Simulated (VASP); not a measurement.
# MoPbS3 (Pm-3m) in VASP: notebook

Runs on MoPbS3. Level: PBE. Tasks: single point, relaxation of cell and atoms.

All numbers are computed with VASP 6.6.1; they aren't measurements. Logs are shortened: lines on timing, memory, paths and dates and some standing lists are left out, and cuts for length are marked.

### Step 1. The crystal as given

Symmetry: Pm-3m, No. 221, cubic system. Conventional cell: a = 4.763 Å, b = 4.763 Å, c = 4.763 Å, α = 90.00°, β = 90.00°, γ = 90.00°. Pb (site symmetry m-3m) has 12 S at 3.37 Å as nearest neighbours. Around Mo (site symmetry m-3m) lie 6 S at 2.38 Å. S (site symmetry 4/mmm) has 2 Mo at 2.38 Å as nearest neighbours.

The cell was built by a generator and needn't be a form met in nature.

### Step 2. Single point, PBE

Contents of INCAR:

```
PREC = Accurate ; ENCUT = 520
EDIFF = 1E-7 ; ISMEAR = -1
SIGMA = 0.02 ; LREAL = F
LASPH = T ; NELM = 80
ALGO = Normal ; ISIF = 2
LWAVE = F ; LCHARG = T
GGA = PE ; LELF = T
LVHAR = T ; NBANDS = 31
```

Contents of KPOINTS:

```
Automatic mesh
0
Gamma
  4 4 4
```

Contents of POSCAR:

```
MoPbS3
1.0
    4.7629295952      0.0000000000      0.0000000000
    0.0000000000      4.7629295952      0.0000000000
    0.0000000000      0.0000000000      4.7629295952
Pb Mo S
1 1 3
Direct
    0.0000000000      0.0000000000      0.0000000000
    0.5000000000      0.5000000000      0.5000000000
    0.5000000000      0.5000000000      0.0000000000
    0.5000000000      0.0000000000      0.5000000000
    0.0000000000      0.5000000000      0.5000000000
```

Potentials or basis: VASP PAW PBE potentials, release 64 (Pb_d, Mo_sv, S).

On the command line:

```sh
$ cat potpaw_PBE.64/Pb_d/POTCAR potpaw_PBE.64/Mo_sv/POTCAR potpaw_PBE.64/S/POTCAR > POTCAR
$ mpirun -np 1 vasp_std > vasp.out
```

OUTCAR:

```text
PREC = Accurate
   ENCUT = 520
   EDIFF = 1E-7
   ISMEAR = -1
   LREAL = F
   LASPH = T
   NELM = 80
   ISIF = 2
   GGA = PE

 ion  position               nearest neighbor table
   1  0.000  0.000  0.000-   3 3.37   4 3.37   5 3.37   4 3.37   5 3.37   3 3.37   5 3.37   5 3.37
                             3 3.37   4 3.37   4 3.37   3 3.37
   2  0.500  0.500  0.500-   3 2.38   4 2.38   5 2.38   3 2.38   4 2.38   5 2.38
   3  0.500  0.500  0.000-   2 2.38   2 2.38   1 3.37   1 3.37   1 3.37   1 3.37
   4  0.500  0.000  0.500-   2 2.38   2 2.38   1 3.37   1 3.37   1 3.37   1 3.37
   5  0.000  0.500  0.500-   2 2.38   2 2.38   1 3.37   1 3.37   1 3.37   1 3.37

  LATTYP: Found a simple cubic cell.
 ALAT       =     4.7629295952

  Lattice vectors:

 A1 = (   4.7629295952,   0.0000000000,   0.0000000000)
 A2 = (   0.0000000000,   4.7629295952,   0.0000000000)
 A3 = (   0.0000000000,   0.0000000000,   4.7629295952)

Analysis of symmetry for initial positions (statically):
=====================================================================
 Subroutine PRICEL returns:
 Original cell was already a primitive cell.

 Routine SETGRP: Setting up the symmetry group for a
 simple cubic supercell.

 Subroutine GETGRP returns: Found 48 space group operations
 (whereof 48 operations were pure point group operations)
 out of a pool of 48 trial point group operations.

The static configuration has the point symmetry O_h .

Analysis of symmetry for dynamics (positions and initial velocities):
=====================================================================
 Subroutine PRICEL returns:
 Original cell was already a primitive cell.

 Routine SETGRP: Setting up the symmetry group for a
 simple cubic supercell.

 Subroutine GETGRP returns: Found 48 space group operations
 (whereof 48 operations were pure point group operations)
 out of a pool of 48 trial point group operations.

The dynamic configuration has the point symmetry O_h .

 Subroutine INISYM returns: Found 48 space group operations
 (whereof 48 operations are pure point group operations),
 and found     1 'primitive' translations

----------------------------------------------------------------------------------------

                                     Primitive cell

  volume of cell :     108.0494

  direct lattice vectors                    reciprocal lattice vectors
     4.762929595  0.000000000  0.000000000     0.209954815  0.000000000  0.000000000
     0.000000000  4.762929595  0.000000000     0.000000000  0.209954815  0.000000000
     0.000000000  0.000000000  4.762929595     0.000000000  0.000000000  0.209954815

  length of vectors
     4.762929595  4.762929595  4.762929595     0.209954815  0.209954815  0.209954815

  position of ions in fractional coordinates (direct lattice)
     0.000000000  0.000000000  0.000000000
     0.500000000  0.500000000  0.500000000
     0.500000000  0.500000000  0.000000000
     0.500000000  0.000000000  0.500000000
     0.000000000  0.500000000  0.500000000

  ion indices of the primitive-cell ions
   primitive index   ion index
                 1           1
                 2           2
                 3           3
                 4           4
                 5           5

----------------------------------------------------------------------------------------

 KPOINTS: Automatic mesh

Automatic generation of k-mesh.
 Grid dimensions read from file:
 generate k-points for:    4    4    4

 Generating k-lattice:

  Cartesian coordinates                     Fractional coordinates (reciprocal lattice)
     0.052488704  0.000000000  0.000000000     0.250000000  0.000000000  0.000000000
     0.000000000  0.052488704  0.000000000     0.000000000  0.250000000  0.000000000
     0.000000000  0.000000000  0.052488704     0.000000000  0.000000000  0.250000000

  Length of vectors
     0.052488704  0.052488704  0.052488704

  Shift w.r.t. Gamma in fractional coordinates (k-lattice)
     0.000000000  0.000000000  0.000000000

 Subroutine IBZKPT returns following result:
 ===========================================

 Found     10 irreducible k-points:

 Following reciprocal coordinates:
            Coordinates               Weight
  0.000000  0.000000  0.000000      1.000000
  0.250000  0.000000  0.000000      6.000000
  0.500000  0.000000  0.000000      3.000000
  0.250000  0.250000  0.000000     12.000000
  0.500000  0.250000  0.000000     12.000000
  0.500000  0.500000  0.000000      3.000000
  0.250000  0.250000  0.250000      8.000000
  0.500000  0.250000  0.250000     12.000000
  0.500000  0.500000  0.250000      6.000000
  0.500000  0.500000  0.500000      1.000000
   k-points           NKPTS =     10   k-points in BZ     NKDIM =     10   number of bands    NBANDS=     31
   number of dos      NEDOS =    301   number of ions     NIONS =      5
   total plane-waves  NPLWV =  46656
   dimension x,y,z NGX =    36 NGY =   36 NGZ =   36
   dimension x,y,z NGXF=    72 NGYF=   72 NGZF=   72
   ions per type =               1   1   3
   NGX,Y,Z   is equivalent  to a cutoff of  12.57, 12.57, 12.57 a.u.
   NGXF,Y,Z  is equivalent  to a cutoff of  25.13, 25.13, 25.13 a.u.
 SYSTEM =  unknown system
   PREC   = accura    normal or accurate (medium, high low for compatibility)
   ISTART =      0    job   : 0-new  1-cont  2-samecut
   ICHARG =      2    charge: 1-file 2-atom 10-const
   ISPIN  =      1    spin polarized calculation?
   LNONCOLLINEAR =      F non collinear calculations
   LSORBIT =      F    spin-orbit coupling
   LASPH  =      T    aspherical Exc in radial PAW
   ENCUT  =  520.0 eV  38.22 Ry    6.18 a.u.   8.86  8.86  8.86*2*pi/ulx,y,z
   NELM   =     80;   NELMIN=  2; NELMDL= -5     # of ELM steps
   EDIFF  = 0.1E-06   stopping-criterion for ELM
   LREAL  =      F    real-space projection
   EDIFFG = 0.1E-05   stopping-criterion for IOM
   NSW    =      0    number of steps for IOM
   IBRION =     -1    ionic relax: 0-MD 1-quasi-New 2-CG
   NFREE  =      0    steps in history (QN), initial steepest desc. (CG)
   ISIF   =      2    stress and relaxation
   ISYM   =      2    0-nonsym 1-usesym 2-fastsym
   POTIM  = 0.5000    time-step for ionic-motion
   TEBEG  =    0.0;   TEEND  =   0.0 temperature during run
   PSTRESS=    0.0 pullay stress
   NELECT =      46.0000    total number of electrons
   NUPDOWN=      -1.0000    fix difference up-down
   EMIN   =  10.00;   EMAX   =-10.00  energy-range for DOS
   EFERMI =   0.00;   METHOD = LEGACY
   ISMEAR =    -1;   SIGMA  =   0.02  broadening in eV -4-tet -1-fermi 0-gaus
   EFERMI_NEDOS =   21; number of points for ismear=-14 and -15
   IALGO  =     38    algorithm
   IMIX   =      4    mixing-type and parameters
     AMIX     =   0.40;   BMIX     =  1.00
     AMIX_MAG =   1.60;   BMIX_MAG =  1.00
  volume/ion in A,a.u.               =      21.61       145.83
  Fermi-wavevector in a.u.,A,eV,Ry     =   1.231553  2.327299 20.636283  1.516724
  Thomas-Fermi vector in A             =   2.366358
   LORBIT       =      0    0 simple, 1 ext, 2 COOP (PROOUT), +10 PAW based schemes
   GGA     = PE    functional components
   LHFCALC =     F    Hartree Fock is set to
   AEXX    =    0.0000 exact exchange contribution
   IVDW    =     0    specifies the selected vdW correction
   LEPSILON=     F    determine dielectric tensor
   LRPA    =     F    only Hartree local field effects (RPA)
 non-spin polarized calculation
  energy-cutoff  :      520.00
  volume of cell :      108.05
 maximum number of plane-waves:      2945
 NGX is ok and might be reduce to    36
   NGX = 17   NGY = 17   NGZ = 17

 number of electron      46.0000016 magnetization

 Free energy of the ion-electron system (eV)
  ---------------------------------------------------
  ext. energy  EPLUGINS =         0.00000000
  ---------------------------------------------------
  free energy    TOTEN  =       -27.80829742 eV

  energy without entropy =      -27.79737696  energy(sigma->0) =      -27.80283719

 E-fermi :   6.6729     XC(G=0): -10.2726

 val. band max:        6.6093877242   @ k =   0.2500   0.2500   0.2500
 cond. band min:       6.6740775207   @ k =   0.2500   0.2500   0.2500
 fundamental gap:      0.0646897966
 Fermi energy:         6.6728535569

 k-point     1 :       0.0000    0.0000    0.0000
  band No.  band energies     occupation
      1     -55.2525      2.00000
      2     -29.3562      2.00000
      3     -29.3562      2.00000
      4     -29.3562      2.00000
      5     -11.0026      2.00000
      6     -11.0026      2.00000
[... 23 lines left out ...]
     30      10.3224      0.00000
     31      11.6645      0.00000

 k-point     2 :       0.2500    0.0000    0.0000
  band No.  band energies     occupation
      1     -55.2525      2.00000
      2     -29.3603      2.00000
      3     -29.3562      2.00000
      4     -29.3562      2.00000
      5     -11.0003      2.00000
      6     -10.9960      2.00000
[... 23 lines left out ...]
     30       9.5853      0.00000
     31      12.6590      0.00000

 k-point     3 :       0.5000    0.0000    0.0000
  band No.  band energies     occupation
      1     -55.2524      2.00000
      2     -29.3643      2.00000
      3     -29.3561      2.00000
      4     -29.3561      2.00000
      5     -10.9981      2.00000
      6     -10.9895      2.00000
[... 23 lines left out ...]
     30       9.4490      0.00000
     31      14.3572      0.00000

 k-point     4 :       0.2500    0.2500    0.0000
  band No.  band energies     occupation
      1     -55.2524      2.00000
      2     -29.3602      2.00000
      3     -29.3602      2.00000
      4     -29.3561      2.00000
      5     -10.9969      2.00000
      6     -10.9918      2.00000
[... 159 lines left out ...]
     30      11.3445      0.00000
     31      14.3706      0.00000

 k-point     9 :       0.5000    0.5000    0.2500
  band No.  band energies     occupation
      1     -55.2522      2.00000
      2     -29.3640      2.00000
      3     -29.3640      2.00000
      4     -29.3599      2.00000
      5     -11.0032      2.00000
      6     -10.9956      2.00000
[... 23 lines left out ...]
     30      13.3331      0.00000
     31      13.5655      0.00000

 k-point    10 :       0.5000    0.5000    0.5000
  band No.  band energies     occupation
      1     -55.2521      2.00000
      2     -29.3639      2.00000
      3     -29.3639      2.00000
      4     -29.3639      2.00000
      5     -11.0018      2.00000
      6     -11.0018      2.00000
[... 23 lines left out ...]
     30      12.6217      0.00000
     31      12.6217      0.00000

------------------------ aborting loop because EDIFF is reached ----------------------------------------

  FORCE on cell =-STRESS in cart. coord.  units (eV):
  Direction    XX          YY          ZZ          XY          YZ          ZX
  --------------------------------------------------------------------------------------
  -------------------------------------------------------------------------------------
  Total       -0.0493199     -0.0493199     -0.0493199     -0.0000000     -0.0000000      0.0000000
  in kB       -0.7313245     -0.7313245     -0.7313245     -0.0000000     -0.0000000      0.0000000
  external PRESSURE =      -0.7313245 kB  Pullay stress =       0.0000000 kB

 VOLUME and BASIS-vectors are now :
 -----------------------------------------------------------------------------
  energy-cutoff  :      520.00
  volume of cell :      108.05
      direct lattice vectors                 reciprocal lattice vectors
     4.762929595  0.000000000  0.000000000     0.209954815  0.000000000  0.000000000
     0.000000000  4.762929595  0.000000000     0.000000000  0.209954815  0.000000000
     0.000000000  0.000000000  4.762929595     0.000000000  0.000000000  0.209954815

 POSITION                                       TOTAL-FORCE (eV/Angst)
 -----------------------------------------------------------------------------------
      0.00000      0.00000      0.00000         0.000000      0.000000      0.000000
      2.38146      2.38146      2.38146         0.000000      0.000000      0.000000
      2.38146      2.38146      0.00000         0.000000      0.000000      0.000000
      2.38146      0.00000      2.38146         0.000000      0.000000      0.000000
      0.00000      2.38146      2.38146         0.000000      0.000000      0.000000
 -----------------------------------------------------------------------------------
    total drift:                                0.000000      0.000000      0.000000

  FREE ENERGIE OF THE ION-ELECTRON SYSTEM (eV)
  ---------------------------------------------------
  free  energy   TOTEN  =       -27.8082974225 eV

  energy  without entropy=      -27.7973769570  energy(sigma->0) =      -27.80283719
```

Wall time 22 s (1 thread of AMD EPYC 9R45 (Zen 5), shared host); peak memory 0.19 GiB.

What came out:

```
Free energy            : -27.8083 eV
Pressure               : -0.1 GPa
Band gap on the k mesh : none (metal or under the smearing width)
```

Spin-orbit coupling is left out, which matters for the levels of Pb.

### Step 3. Relaxation of cell and atoms, PBE

This run uses another cell than the first one, of 26.97 Å³/atom, 1.248 times its volume.

Contents of INCAR:

```
PREC     = Accurate       # precision mode
ENCUT    = 600            # plane-wave cutoff, eV
EDIFF    = 1E-6           # SCF threshold, eV
ISMEAR   = -1             # smearing method
SIGMA    = 0.02           # smearing width, eV
LREAL    = F              # projectors in reciprocal space
LASPH    = T              # aspherical terms in the spheres
NELM     = 80             # most SCF steps
ALGO     = Normal         # electronic algorithm
ISIF     = 3              # what is computed and relaxed
LWAVE    = F              # write WAVECAR
LCHARG   = F              # write CHGCAR
GGA      = PE             # functional
IBRION   = 2              # ionic algorithm
NSW      = 100            # ionic steps
EDIFFG   = -0.01          # ionic threshold
```

Contents of KPOINTS:

```
regular mesh
0
Gamma
  4 4 4
```

POSCAR: that of step 2 with these lines changed.

```diff
@@ -2,5 +2,5 @@
 1.0
-    4.7629295952      0.0000000000      0.0000000000
-    0.0000000000      4.7629295952      0.0000000000
-    0.0000000000      0.0000000000      4.7629295952
+    5.1282000000      0.0000000000      0.0000000000
+    0.0000000000      5.1282000000      0.0000000000
+    0.0000000000      0.0000000000      5.1282000000
 Pb Mo S
```

Potentials or basis: VASP PAW PBE potentials, release 64 (Pb_d, Mo_sv, S).

On the command line:

```sh
$ cat potpaw_PBE.64/Pb_d/POTCAR potpaw_PBE.64/Mo_sv/POTCAR potpaw_PBE.64/S/POTCAR > POTCAR
$ mpirun -np 1 vasp_std > vasp.out
```

It took 75 s on 1 thread of AMD EPYC 9R45 (Zen 5), shared host; peak memory 0.26 GiB.

The run converged. Its results:

```
Free energy                            : -27.8120 eV
Relaxed volume                         : 21.62 Å³/atom
Relaxed cell                           : a = 4.763 Å, b = 4.763 Å, c = 4.763 Å, α = 90.00°, β = 90.00°, γ = 90.00°
Space group after relaxing (to 0.05 Å) : Pm-3m (No. 221)
Energy gained by relaxing              : 251.6 meV/atom
Ionic steps                            : 3
Pressure after relaxing                : -0.1 GPa
Band gap on the k mesh                 : none (metal or under the smearing width)
```

The path:
| step | energy change (eV) | largest force (eV/Å) | pressure (GPa) | volume (Å³) |
| --- | --- | --- | --- | --- |
| 1 | 0.0000 | 0.0000 | -12.14 | 134.86 |
| 2 | -0.9923 | 0.0000 | 10.00 | 98.78 |
| 3 | -1.2582 | 0.0000 | -0.05 | 108.08 |

Final structure:
```xyz
5
Lattice="4.7634 0.0000 0.0000 0.0000 4.7634 0.0000 0.0000 0.0000 4.7634" Properties=species:S:1:pos:R:3 pbc="T T T"
Pb    0.0000    0.0000    0.0000
Mo    2.3817    2.3817    2.3817
S     2.3817    2.3817    0.0000
S     2.3817    0.0000    2.3817
S     0.0000    2.3817    2.3817
```

Levels at points of the mesh, in eV from the Fermi level:
```csv
k point,band 20,band 21,band 22,band 23,band 24,band 25,band 26,band 27
"(0.00, 0.00, 0.00)",-1.70,-1.70,-1.70,-1.36,-1.36,-1.36,0.31,0.31
"(0.50, 0.00, 0.00)",-1.79,-1.66,-1.31,-1.31,0.34,0.45,0.67,0.67
"(0.50, 0.50, 0.00)",-3.41,-3.08,-0.43,0.74,0.98,0.98,1.29,1.36
"(0.50, 0.50, 0.50)",-0.44,-0.44,-0.44,0.45,0.45,0.45,4.41,4.41
```

Caveat: the volume moved by over 15 % at a fixed basis, so the end points are rough.
